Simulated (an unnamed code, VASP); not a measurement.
# Cross-check of As between VASP and the unnamed code

Aim: how closely do two programs agree when they are given the same cell, functional and k mesh? The cell is taken from a series of runs on this material, whose earlier steps may have relaxed, scaled, displaced or heated it; both programs get it as it stands.

Main program and level: unnamed code; plane waves, with VASP 6.6.1 beside it; HSE06.

### Step 1. The starting structure

The cell holds 4 atoms: 4 As. Cell: a = 3.685 Å, b = 3.685 Å, c = 32.900 Å, α = 90.0°, β = 90.0°, γ = 120.0°. Vacuum lies along c.

### Step 2. The unnamed code: G0W0 gap, HSE06

The unnamed code runs on its PAW soft_1 files.

Quasiparticle shifts depend on high empty states and on the cores, so they are the hardest test of two PAW sets.

input.yaml reads:

```yaml
crystal:
  lattice:
    - [3.6852565885, 0.0, 0.0]
    - [-1.8426282942, 3.1915258251, 0.0]
    - [0.0, 0.0, 32.9]
  atoms:
    - { symbol: As, position: [0.3333333333, 0.6666666667, 0.4671388977] }
    - { symbol: As, position: [0.6666666667, 0.3333333333, 0.4265993054] }
    - { symbol: As, position: [0.6666666667, 0.3333333333, 0.5734006946] }
    - { symbol: As, position: [0.0, 0.0, 0.5328611023] }
  periodic: [true, true, false]
kpoints:
  mp_grid: { grid: [3, 3, 1] }
hamiltonian:
  xc: hse06
  pseudopotentials: { kind: paw, paw: { folder: soft_1 } }
scf:
  occupations: { method: fixed }
gw:
  n_empty_bands: 329
  ecut_chi: 52
  qp_bands: [v2, c2]
  qp_kpoints: band_edges
  screening: { model: contour_deformation }
```

Command:

```console
$ dft run input.yaml --threads 4 --pin off --max-ram 17510MiB --backend cpu --events-out ev --progress --plain --runs-dir out
```

Numbers of over 12 decimals in the logs are rounded to 6 here.

The program printed:

```text
exact exchange: scf.exx.singularity resolves to wigner_seitz, which cuts the screened interaction at the faces of the exchange supercell's Wigner-Seitz cell, so that each pair interacts once, at the shortest of its separations (the periodic images that this leaves out come, for a point-like exchange hole, to about 0.002 eV on a filled level). The cut falls within the interaction's reach, and what an exchange supercel [...]
Engine: dft, aarch64-unknown-linux-gnu
Pseudopotentials: kind: paw
Pseudopotential: As, paw, valence charge 15, recommended cutoff 420 eV (normal), soft_1/As.paw
Functional definition: HSE06
  parameter a = 0.25
  parameter omega = 0.11/bohr
  exchange = pbe_x - a*pbe_x_sr(omega) + a*exact_x_sr(omega)
  correlation = pbe_c
davidson cushion auto → on  (no smearing: the cushion is to keep the highest requested band from converging to the state above it; pin scf.eigensolver.cushion to override)
Crystal: 4 atoms, lattice volume = 386.956 Å³
Basis set: ecut = 420 eV, 7561 PW (Γ)
Bands: 36, of which v1, the nominal top of the filled ones, is band 30 counted from 1 (29 counted from 0)
Symmetry: 12 space group operations
Space group: P-3m1 (ITA 164), of the structure as read, at distance tolerance 7.3e-5 Å
k-points: 3 of 9
Non-local potential: As, projectors of the file, l = 0: 2, l = 1: 2, l = 2: 3, l = 3: 1
PAW form: soft (Blöchl's): semilocal exchange-correlation on the pseudo side does not see the compensation charge
PAW frozen core: As, regenerated for the run's functional, and the local potential with it (the file was generated under x = pbe(κ = 0.804, μ = 0.219515), c = pbe(β = 0.066725))
PAW one-centre angular grid: As, 590 points (default); XC on 64 Gauss nodes
Initial density: superposition of atomic densities (neutral atoms: chi_scale 0, normalization atom)
Initial wavefunctions: pseudopotential atomic-orbital guess
Functional: x = pbe(κ = 0.804, μ = 0.219515), c = pbe(β = 0.066725), warm-up for x = pbe(κ = 0.804, μ = 0.219515) + 0.25 (exact − pbe) at short range (hse, ω = 0.207870 Å⁻¹), c = pbe(β = 0.066725); HSE06 as pw.x's `hse` composes it (authors' and Libxc's form: `xc: wpbeh`)
iter 1 solved again at ethr=7.42e-4 eV; its pass at ethr=1.00e-1 eV (dr2=4.45e-1 eV) is discarded
SCF iter   1: F=—  HF=-19424.175419 eV  |F-HF|=—  |Δ(HF+E_count)|=         —  Δρ=1.30e-2  dr2=5.55e-1  ethr=7.42e-4  ⟨swp⟩=6.3  Hψ=667  notcnv=0
preconditioner: auto → none  [insulator: Δε(μ)=0.478 eV  Ē_g=9.033 eV  n_scr=38 (ndim 8)  ℏωp=8.4 eV  f_vac=0.736]
SCF iter   2: F=—  HF=-19424.161750 eV  |F-HF|=—  |Δ(HF+E_count)|=   1.37e-2  Δρ=7.05e-3  dr2=4.17e-1  ethr=7.42e-4  ⟨swp⟩=4.0  Hψ=268  notcnv=0
SCF iter   3: F=—  HF=-19424.357541 eV  |F-HF|=—  |Δ(HF+E_count)|=   1.96e-1  Δρ=7.82e-3  dr2=1.77e0  ethr=6.95e-4  ⟨swp⟩=4.0  Hψ=293  notcnv=0  recentre
iter 4 solved again at ethr=3.75e-6 eV; its pass at ethr=6.95e-4 eV (dr2=2.25e-3 eV) is discarded
SCF iter   4: F=—  HF=-19424.117525 eV  |F-HF|=—  |Δ(HF+E_count)|=   2.40e-1  Δρ=1.04e-3  dr2=2.25e-3  ethr=3.75e-6  ⟨swp⟩=4.7  Hψ=689  notcnv=0
SCF iter   5: F=—  HF=-19424.117678 eV  |F-HF|=—  |Δ(HF+E_count)|=   1.53e-4  Δρ=3.36e-4  dr2=1.63e-4  ethr=3.75e-6  ⟨swp⟩=3.0  Hψ=252  notcnv=0
SCF iter   6: F=-19424.117724 eV  HF=-19424.117725 eV  |F-HF|=1.06e-6  |Δ(HF+E_count)|=   4.69e-5  Δρ=5.32e-5  dr2=4.80e-6  ethr=2.72e-7  ⟨swp⟩=4.0  Hψ=299  notcnv=0
SCF 1 stopped early in 6 iterations: F = -19424.117724 eV  dr2 = 4.80e-6
  greatest PAW one-centre occupation: 0.999 electrons in one spin orbital (limit 2), on the As atom at site 3 (counted from 0), in its partial waves of l = 2
Initial density: handed on by an earlier stage of this run
Initial wavefunctions: those handed on with the density
Functional: x = pbe(κ = 0.804, μ = 0.219515) + 0.25 (exact − pbe) at short range (hse, ω = 0.207870 Å⁻¹), c = pbe(β = 0.066725); HSE06 as pw.x's `hse` composes it (authors' and Libxc's form: `xc: wpbeh`)
Exchange kernel: α = 0.2500, screened, ω = 0.2079 Å⁻¹, Wigner–Seitz truncation, v(0) = 964.3306 eV·Å³, q-mesh 3×3×1, nearest image of the exchange supercell L = 11.06 Å, pair-density grid 18×18×135, without the augmentation charges, whose exchange is taken in its separable form by FFT convolution over the k-point mesh (sized by the pseudopotential files, 24×24×225 at the most), smooth part of the exact exchange by density-matrix convolution
Frozen-core exchange: fock
SCF iter   1: F=—  HF=-19428.572586 eV  |F-HF|=—  |Δ(HF+E_count)|=         —  Δρ=2.90e-3  dr2=1.41e-2  ethr=8.01e-8  ⟨swp⟩=11.0  Hψ=653  notcnv=0
preconditioner: auto → none  [insulator: Δε(μ)=0.861 eV  Ē_g=10.220 eV  n_scr=38 (ndim 8)  ℏωp=8.4 eV  f_vac=0.740]
SCF iter   2: F=—  HF=-19428.546020 eV  |F-HF|=—  |Δ(HF+E_count)|=   2.66e-2  Δρ=1.14e-3  dr2=3.54e-3  ethr=8.01e-8  ⟨swp⟩=6.0  Hψ=538  notcnv=0
SCF iter   3: F=—  HF=-19428.545338 eV  |F-HF|=—  |Δ(HF+E_count)|=   6.82e-4  Δρ=3.58e-4  dr2=1.56e-3  ethr=8.01e-8  ⟨swp⟩=4.0  Hψ=372  notcnv=0
SCF iter   4: F=—  HF=-19428.560403 eV  |F-HF|=—  |Δ(HF+E_count)|=   1.51e-2  Δρ=3.61e-4  dr2=2.94e-4  ethr=8.01e-8  ⟨swp⟩=6.0  Hψ=475  notcnv=0
SCF iter   5: F=—  HF=-19428.560217 eV  |F-HF|=—  |Δ(HF+E_count)|=   1.86e-4  Δρ=3.03e-5  dr2=3.40e-5  ethr=8.01e-8  ⟨swp⟩=4.0  Hψ=406  notcnv=0
SCF iter   6: F=-19428.560455 eV  HF=-19428.560461 eV  |F-HF|=5.33e-6  |Δ(HF+E_count)|=   2.44e-4  Δρ=5.50e-5  dr2=9.08e-6  ethr=4.65e-9  ⟨swp⟩=6.3  Hψ=475  notcnv=0
SCF 2 stopped early in 6 iterations: F = -19428.560455 eV  dr2 = 9.08e-6
hybrid outer 1: dexx = +1.827e-2 eV, tail = 2.06e-4 eV
Exchange kernel: α = 0.2500, screened, ω = 0.2079 Å⁻¹, Wigner–Seitz truncation, v(0) = 964.3306 eV·Å³, q-mesh 3×3×1, nearest image of the exchange supercell L = 11.06 Å, pair-density grid 18×18×135, without the augmentation charges, whose exchange is taken in its separable form by FFT convolution over the k-point mesh (sized by the pseudopotential files, 24×24×225 at the most), smooth part of the exact exchange by density-matrix convolution
Frozen-core exchange: fock
SCF iter   1: F=—  HF=-19428.561493 eV  |F-HF|=—  |Δ(HF+E_count)|=         —  Δρ=4.03e-5  dr2=3.15e-6  ethr=1.72e-6  ⟨swp⟩=2.7  Hψ=243  notcnv=0
preconditioner: auto → none  [insulator: Δε(μ)=0.863 eV  Ē_g=10.241 eV  n_scr=38 (ndim 8)  ℏωp=8.4 eV  f_vac=0.740]
iter 2 solved again at ethr=4.26e-10 eV; its pass at ethr=4.89e-9 eV (dr2=2.56e-7 eV) is discarded
SCF iter   2: F=—  HF=-19428.561496 eV  |F-HF|=—  |Δ(HF+E_count)|=   3.31e-6  Δρ=1.18e-5  dr2=4.80e-7  ethr=4.26e-10  ⟨swp⟩=3.0  Hψ=700  notcnv=0
SCF iter   3: F=—  HF=-19428.561496 eV  |F-HF|=—  |Δ(HF+E_count)|=   2.82e-7  Δρ=3.43e-6  dr2=2.65e-7  ethr=4.26e-10  ⟨swp⟩=4.0  Hψ=409  notcnv=0
SCF iter   4: F=-19428.561497 eV  HF=-19428.561497 eV  |F-HF|=4.41e-8  |Δ(HF+E_count)|=   1.45e-6  Δρ=3.75e-6  dr2=5.36e-8  ethr=4.92e-11  ⟨swp⟩=6.0  Hψ=440  notcnv=0
SCF 3 converged in 4 iterations: F = -19428.561497 eV  dr2 = 5.36e-8
hybrid outer 2: dexx = +2.046e-6 eV, tail = 2.17e-7 eV, Δε = 5.05e-3 eV (about 3.22e-4 eV left of the loop's levels)
NSCF: frozen V_eff on 3 k-points
Exchange-term sweep: 0 of 3 (spin, k) points
Exchange-term sweep: 1 of 3 (spin, k) points
Exchange-term sweep: 2 of 3 (spin, k) points
Exchange-term sweep: 3 of 3 (spin, k) points
G₀W₀ screening: q 1/3
[... further progress lines ...]
NSCF: frozen V_eff on 1 k-points
hybrid SCF converged: 2 outer / 10 inner (+6 warm-up), last move |dexx| = 2.05e-6 eV, tail = 2.17e-7 eV
Stability not checked: this state was not tested for a lower state beside it, because the functional holds exact exchange (a hybrid, or Hartree-Fock), whose exchange loop this test does not read (fock_operator; see scf.lower_state_search)
Free energy (F): -19428.561498 eV
Frozen-core exchange: fock
Harris-Foulkes:  -19428.561498 eV  (|F-HF|=4.41e-8)
Internal energy: -19428.561498 eV  (E = F + TS)
E sigma→0 (E₀):  -19428.561498 eV
Fermi energy:    -4.793991 eV
--- Per-component energies (eV) ---
  E_band       = -2016.800552
  E_kinetic    = 383.562490
  E_local      = -174456.974315  (includes V_loc(G=0)·N_el)
  E_nonlocal   = -1578.168459
  E_hartree    = 87273.822228
  E_xc         = -227.295477
  E_vxc        = -235.896578  (∫ρ·V_xc dr)
  E_exx        = -244.068711  (= α·E_x^exact, valence–valence)
  E_paw        = -7859.953126  (= ΣΔE_a)
  E_vpaw       = -188.809014  (= ΣTr[D̂ρ^β])
  E_aug_tail   = -0.000021  (compensation charges beyond the density's cutoff)
  E_ewald      = 77283.554841
  E_core_change = -3.040946  (= ΣΔE_core)
  E_smearing   = -0.000000  (= −TS)
  E_closure    = 0.000000  (closes the sum)
  Σ components = -19428.561498   (vs F -19428.561498, Δ=-7.28e-12)
--- Band table (eV) ---
  k-point 0: bands = [... 26 lower, -6.5567, -6.3326, -6.3326, -4.7940, -3.9009, -2.6913]
  k-point 1: bands = [... 26 lower, -8.4029, -7.7439, -7.5754, -6.1086, -3.9312, -2.0955]
  k-point 2: bands = [... 26 lower, -8.9158, -8.1345, -8.1345, -7.3754, -2.6808, -2.6808]
  the weakly bound empty levels are not read free of the cell's end (exact_exchange)
  guard bands above this table: 4 of the run's 36 bands. The solve was not asked for them (output.publish_guard_bands: true or output.eigenvalues: true publishes all)
--- G₀W₀: contour deformation, 7 samples at zero and on the imaginary axis and 1 off it, 9 q-points, 329 empty bands' worth ---
  eigenvalues of the whole cell's RPA ε∞ on this k-mesh (on a slab, of 1 + 4πα/V) = 1.2153, 5.7439, 5.7439; static W/v taken at q = 0 is 0.357814
  bands read: the sum over 359 bands ends inside a degenerate multiplet in 1 slot, whose members it reads at an even weight; the widest, k=2: bands 359 to 360 (counted from 1) at 1/2 each
  gw.qp_kpoints: band_edges: 3 of 3 stored k-points solved, in 1 pass; an edge of the gap read off the rows below is read off those points alone
    ik  band        ε_KS         Σx   Σc(E_QP)       V_xc       Z   E_QP_lin       E_QP  E_QP is
     0    29     -6.3326   -16.6220     1.7398   -15.1349  0.7460    -6.0813    -6.0798  root
     0    30     -4.7940   -13.5945     0.3815   -13.5316  0.7564    -4.4766    -4.4753  root
     0    31     -3.9009   -10.3460    -3.3168   -13.8783  0.7562    -3.6845    -3.6854  root
     0    32     -2.6913    -9.5998    -3.4731   -13.3611  0.7491    -2.4012    -2.4031  root
     1    29     -7.5754   -16.3638     1.9642   -14.6716  0.7178    -7.3266    -7.3034  root
     1    30     -6.1086   -14.6891     1.2829   -13.6676  0.7453    -5.8487    -5.8473  root
     1    31     -3.9312    -8.7622    -3.2796   -12.1372  0.7577    -3.8356    -3.8359  root
     1    32     -2.0955    -8.4765    -3.4968   -12.0541  0.7463    -2.0144    -2.0147  root
     2    29     -8.1345   -15.1336     1.7616   -13.6446  0.7316    -7.8641    -7.8619  root
     2    30     -7.3754   -15.6943     1.9338   -14.0370  0.7254    -7.1013    -7.0990  root
     2    31     -2.6808    -8.2834    -3.4386   -11.8084  0.7502    -2.5944    -2.5945  root
     2    32     -2.6808    -8.2834    -3.4386   -11.8084  0.7502    -2.5944    -2.5945  root
```

Elapsed: 2.9 min, on 4 threads of Arm Neoverse V1, shared host; peak memory 2.3 GiB.

The column dr2 measures how far the density is from self-consistency, as an energy; F and HF (Harris–Foulkes) agree once it is small.

(Part 1 of 2 ends here.)

[Lines on the potential files, build, host, timing and source positions are cut from VASP's logs without a mark.]

[Logs are printed without paths, hosts, clocks, repeated set-up lines and the standing remarks that a program may print on its own settings, such as how far it seeks lower states.]

[Hosts, paths, dates, database ids (printed as entryN), source tags and the programs' standing remarks are cut or masked in the printed files.]

[VASP runs that did not converge can be left out without a line of their own.]
